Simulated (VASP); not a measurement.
Level of theory: PBE GGA, VASP's PBE PAW potentials (set 64) (plane waves; VASP 6.6.1).

The input files of a VASP run:

File KPOINTS:
```
Automatic mesh
0
Gamma
4 10 1
0 0 0
```

INCAR:
```
LORBIT=11   # lm-projected
LCHARG=F
LREAL=Auto
LVHAR=T
ISMEAR=1   # Methfessel-Paxton
GGA=PE
LDIPOL=T
LASPH=T
NELMIN=4
EDIFF=1E-6   # SCF stop (eV)
SIGMA=0.1
NELM=100
LWAVE=F
DIPOL=0.5 0.5 0.5
LMAXMIX=6
PREC=Normal
SYSTEM=Ir(211) slab
ALGO=Normal   # blocked Davidson
ENCUT=400   # plane-wave cut-off (eV)
IDIPOL=3
```

POSCAR:
```
Ir(211) slab
1
    6.7062055788     0.0000000000     0.0000000000
    0.0000000000     2.7377969646     0.0000000000
    0.0000000000     0.0000000000    29.3503452107
Ir
18
Direct
  0.6770602484   0.2500000000   0.2759068221
  0.9987047042   0.7500000000   0.3003797401
  0.3296591144   0.2500000000   0.3220640145
  0.6621221142   0.7500000000   0.3524195313
  0.0006216557   0.2500000000   0.3797780652
  0.3317583668   0.7500000000   0.4046046218
  0.6636845813   0.2500000000   0.4325823884
  0.9984145057   0.7500000000   0.4594349798
  0.3330792127   0.2500000000   0.4855179423
  0.6669207873   0.7500000000   0.5144820577
  0.0015854943   0.2500000000   0.5405650202
  0.3363154187   0.7500000000   0.5674176116
  0.6682416332   0.2500000000   0.5953953782
  0.9993783443   0.7500000000   0.6202219348
  0.3378778858   0.2500000000   0.6475804687
  0.6703408856   0.7500000000   0.6779359855
  0.0012952958   0.2500000000   0.6996202599
  0.3229397516   0.7500000000   0.7240931779
```

POTCAR, in this order: Ir (PBE.64 set). Program: vasp_std. Read from the step before: WAVECAR.

What VASP printed:

File OSZICAR:
```
       N       E                     dE             d eps       ncg     rms          rms(c)
DAV:   1    -0.153102576120E+03   -0.15310E+03   -0.83773E-02  6840   0.184E+00    0.181E+00
DAV:   2    -0.155866622000E+03   -0.27640E+01   -0.64952E+00  6896   0.168E+01    0.187E+01
DAV:   3    -0.153053247815E+03    0.28134E+01   -0.71025E+00  6735   0.136E+01    0.116E+00
DAV:   4    -0.153065701985E+03   -0.12454E-01   -0.27649E-01  5565   0.173E+00    0.655E-01
DAV:   5    -0.153062044172E+03    0.36578E-02   -0.26721E-02  5509   0.862E-01    0.163E-01
DAV:   6    -0.153062224182E+03   -0.18001E-03   -0.26088E-03  4803   0.286E-01    0.135E-01
DAV:   7    -0.153062095346E+03    0.12884E-03   -0.35388E-04  5464   0.141E-01    0.655E-02
DAV:   8    -0.153062096337E+03   -0.99118E-06   -0.10462E-04  5781   0.554E-02    0.620E-02
DAV:   9    -0.153062108433E+03   -0.12096E-04   -0.10987E-04  5848   0.622E-02    0.541E-02
DAV:  10    -0.153062085617E+03    0.22816E-04   -0.78323E-05  6028   0.615E-02    0.166E-02
DAV:  11    -0.153062084327E+03    0.12901E-05   -0.10573E-05  4855   0.199E-02    0.134E-02
DAV:  12    -0.153062083915E+03    0.41186E-06   -0.20208E-06  2281   0.114E-02
   1 F= -.15306208E+03 E0= -.15305843E+03  d E =-.109635E-01
```

OUTCAR:
```
------------------------ aborting loop because EDIFF is reached ----------------------------------------
  FORCE on cell =-STRESS in cart. coord.  units (eV):
  Direction    XX          YY          ZZ          XY          YZ          ZX
  --------------------------------------------------------------------------------------
  Total       -6.6144112    -10.2193640     -1.3968137      0.0000000      0.0000000     -0.3898885
  in kB      -19.6657476    -30.3838734     -4.1529600      0.0000000      0.0000000     -1.1592036
  external PRESSURE =     -18.0675270 kB  Pullay stress =       0.0000000 kB
  volume of cell :      538.88
      direct lattice vectors                 reciprocal lattice vectors
     6.706205579  0.000000000  0.000000000     0.149115620  0.000000000  0.000000000
     0.000000000  2.737796965  0.000000000     0.000000000  0.365257180  0.000000000
     0.000000000  0.000000000 29.350345211     0.000000000  0.000000000  0.034071150
 POSITION                                       TOTAL-FORCE (eV/Angst)
 -----------------------------------------------------------------------------------
      4.54051      0.68445      8.09796        -0.015295      0.000000      0.034399
      6.69752      2.05335      8.81625         0.033599      0.000000      0.023206
      2.21076      0.68445      9.45269        -0.016815      0.000000      0.036854
      4.44033      2.05335     10.34363         0.031724      0.000000      0.033975
      0.00417      0.68445     11.14662         0.022786     -0.000000     -0.007280
      2.22484      2.05335     11.87529         0.006385      0.000000     -0.003199
      4.45081      0.68445     12.69644         0.002373      0.000000      0.015958
      6.69557      2.05335     13.48458        -0.016325      0.000000      0.011080
      2.23370      0.68445     14.25012        -0.009276      0.000000      0.008613
      4.47251      2.05335     15.10023         0.009276     -0.000000     -0.008613
      0.01063      0.68445     15.86577         0.016325      0.000000     -0.011080
      2.25540      2.05335     16.65390        -0.002373      0.000000     -0.015958
      4.48137      0.68445     17.47506        -0.006385      0.000000      0.003199
      6.70204      2.05335     18.20373        -0.022786      0.000000      0.007280
      2.26588      0.68445     19.00671        -0.031724      0.000000     -0.033975
      4.49544      2.05335     19.89766         0.016815      0.000000     -0.036854
      0.00869      0.68445     20.53410        -0.033599     -0.000000     -0.023206
      2.16570      2.05335     21.25238         0.015295     -0.000000     -0.034399
 -----------------------------------------------------------------------------------
    total drift:                                0.000000      0.000000      0.000000
  FREE ENERGIE OF THE ION-ELECTRON SYSTEM (eV)
  ---------------------------------------------------
  free  energy   TOTEN  =      -153.0620839148 eV

  energy  without entropy=     -153.0511203662  energy(sigma->0) =     -153.05842940

 total charge

# of ion       s       p       d       tot
------------------------------------------
    1        0.668   0.467   6.963   8.097
    2        0.674   0.597   6.905   8.175
    3        0.656   0.599   6.898   8.153
    4        0.667   0.715   6.959   8.342
    5        0.659   0.702   6.959   8.321
    6        0.655   0.701   6.932   8.288
    7        0.661   0.705   6.945   8.311
    8        0.662   0.707   6.945   8.313
    9        0.655   0.698   6.934   8.288
   10        0.655   0.698   6.934   8.288
   11        0.662   0.707   6.945   8.313
   12        0.661   0.705   6.945   8.311
   13        0.655   0.701   6.932   8.288
   14        0.659   0.702   6.959   8.321
   15        0.667   0.715   6.959   8.342
   16        0.656   0.599   6.898   8.153
   17        0.674   0.597   6.905   8.175
   18        0.668   0.467   6.963   8.097
--------------------------------------------------
tot         11.915  11.783 124.879 148.577
```
(Selected blocks of OUTCAR.)

The run did not end as a converged relaxation.

The cell is a thin slab with vacuum, built from Ir (fcc): (211) face.
